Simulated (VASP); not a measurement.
Given:

```
Os
1.0
    1.42529    -2.41357     0.00000
    1.32985     2.35846     0.00000
    0.00000     0.00000     4.34116
Os
2
Direct
  0.33333   0.66667   0.25000
  0.66667   0.33333   0.75000
```

These are PBE GGA, VASP's PBE PAW potentials (set 64) (plane waves; VASP 6.6.1) values and carry that method's errors. Numerical set-up: 480 eV cut-off, 14×14×8 Γ-centred mesh, first-order Methfessel-Paxton smearing of 0.10 eV, potentials Os.

Task: Which forces act on the atoms, in eV/Å?

Result: 
```json
[
 {"atom": "Os1", "Fx": "-0.145", "Fy": "0.010", "Fz": "0.000"},
 {"atom": "Os2", "Fx": "0.145", "Fy": "-0.010", "Fz": "0.000"}
]
```

Task: Give the stress tensor in GPa (positive for a compressed cell).

Result: 
```
0.66  9.62  0.00
9.62  1.33  0.00
0.00  0.00  0.31
```
The pressure is its mean diagonal, 0.77 GPa.

The compound is Os in the hcp structure. This cell was strained or had an atom moved on purpose.
